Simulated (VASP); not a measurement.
**CaBrCl: relaxation of the atoms with PBE+D3(BJ)**

CaBrCl, a slab with vacuum:

```
Ca Cl Br
1.0
     4.34548    0.00000    0.00000
    -2.17274    3.58409    0.00000
     0.00000    0.00000   32.00000
Ca Cl Br
1 1 1
Direct
  0.00000 0.00000 0.50258
  0.33333 0.66667 0.54561
  0.66667 0.33333 0.45181
```

The cell was built by a generator and needn't be a form met in nature.

The cell isn't the ideal one: strain along x +0.050, atoms relaxed.

* Program: VASP 6.6.1
* Task: relaxation of the atoms
* Functional: PBE
* Dispersion: D3(BJ)
* Potentials or basis: VASP PAW PBE potentials, release 64 (Ca_sv, Cl, Br)
* Cutoff: 520 eV
* k mesh: 6 × 6 × 1
* Occupations: gaussian, width 0.02 eV
* Spin: no spin polarisation
* Dipole correction: yes
* Further INCAR settings: ALGO = Fast; EDIFF = 1e-07; IBRION = 2; EDIFFG = -0.01; NSW = 60

The energy gained by relaxing is 3.3 meV/atom and the ionic steps are 9. The largest force after relaxing is 0.009 eV/Å, the band gap on the k mesh is 5.19 eV, indirect (least direct gap 5.34 eV) and the dispersion energy per atom is -0.155 eV.

Forces on the atoms (eV/Å):
```
Ca   0.000  0.000 -0.006
Cl   0.000  0.005  0.007
Br   0.000 -0.005 -0.001
```

Step by step:
| step | energy change (eV) | largest force (eV/Å) | pressure (GPa) |
| --- | --- | --- | --- |
| 1 | 0.0000 | 0.1914 | -0.27 |
| 2 | -0.0031 | 0.1563 | -0.24 |
| 3 | -0.0089 | 0.0640 | -0.17 |
| 4 | -0.0033 | 0.1896 | -0.01 |
| 5 | -0.0097 | 0.0356 | -0.13 |
| 6 | -0.0097 | 0.0370 | -0.13 |
| 7 | -0.0099 | 0.0212 | -0.13 |
| 8 | -0.0099 | 0.0219 | -0.13 |
| 9 | -0.0100 | 0.0088 | -0.13 |

Final structure:
```xyz
3
Lattice="4.3455 0.0000 0.0000 -2.1727 3.5841 0.0000 0.0000 0.0000 32.0000" Properties=species:S:1:pos:R:3 pbc="T T T"
Ca    0.0000    0.0006   16.0837
Cl    0.0000    2.4140   17.4122
Br    2.1727    1.1694   14.5041
```

Levels at points of the mesh, in eV from the valence-band top:
```
           k point  band 8  band 9  band 10  band 11  band 12  band 13  band 14  band 15  band 16
(0.00, 0.00, 0.00)   -1.38   -1.29    -0.29    -0.14     0.00     5.34     5.69     5.93     6.38
(0.50, 0.00, 0.00)   -1.61   -1.28    -0.80    -0.43    -0.37     5.19     6.45     6.84     7.26
(0.00, 0.50, 0.00)   -1.60   -1.40    -0.81    -0.57    -0.38     5.24     6.56     6.85     7.42
```

Wall time 13 min on 1 thread of Intel(R) Xeon(R) Platinum 8488C (Sapphire Rapids), with other jobs on the host, peak memory 0.68 GiB.
